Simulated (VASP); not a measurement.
Energy against volume of Mg₂Ge (antifluorite). These are rev-vdW-DF2, VASP's PBE PAW potentials (set 64) (plane waves; VASP) values and carry that method's errors. Settings: 520 eV cut-off, 6×6×6 Γ-centred mesh, Gaussian smearing of 0.050 eV, potentials Mg Ge_d.

```
V (Å³/atom)  E (eV/atom)
-----------  -----------
20.324          -0.97831
20.972          -0.98889
21.621          -0.99210
22.269          -0.98898
```

Problem. Fit these four points and predict the energy of the run at 22.918 Å³/atom.

Solution. A cubic in V^(−2/3), the third-order Birch-Murnaghan form, passes through the four points with V0 = 21.61 Å³/atom and B0 = 52 GPa, and gives -0.9804 eV/atom there. The run gave -0.9804 eV/atom, -0.0 meV/atom from the fit; all five points give B0 = 52 GPa.

The compound is Mg2Ge in the antifluorite structure. It was relaxed first.
